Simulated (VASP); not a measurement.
Input:

```
Be
1.0
    3.55771     0.00000     0.00000
    0.00000     2.26684     0.00000
    0.00000     0.00000    30.55340
Be
16
Cartesian
  0.88943   1.13342   8.69122
  2.66828   0.00000   8.20672
  0.88943   0.00000  10.63331
  2.66828   1.13342  10.08610
  0.88943   1.13342  12.61760
  2.66828   0.00000  12.01275
  0.88943   0.00000  14.61929
  2.66828   1.13342  13.95347
  0.88943   1.13342  16.59993
  2.66828   0.00000  15.93411
  0.88943   0.00000  18.54065
  2.66828   1.13342  17.93580
  0.88943   1.13342  20.46730
  2.66828   0.00000  19.92009
  0.88943   2.26684  22.34668
  2.66828   1.13342  21.86218
```

The numbers are results of PBE GGA, VASP's PBE PAW potentials (set 64) (plane waves; VASP), not measurements. Numerical set-up: PREC = Normal, 400 eV cut-off, 8×12×1 Γ-centred mesh, first-order Methfessel-Paxton smearing of 0.10 eV, potentials Be.

Question: What does the run give for the energy per atom (σ→0), band gap (on the k-mesh) with the smallest direct gap where there is one?

Answer: 
```
Item                                                        Result
------------------------  ----------------------------------------
band gap (on the k-mesh)  none (metal, semimetal or under 0.01 eV)
energy per atom (σ→0)                               -3.648 eV/atom
```

The absolute energy has meaning only against runs of the same code, potentials and settings.

The cell is a thin slab with vacuum, built from Be (hcp): (100) face.
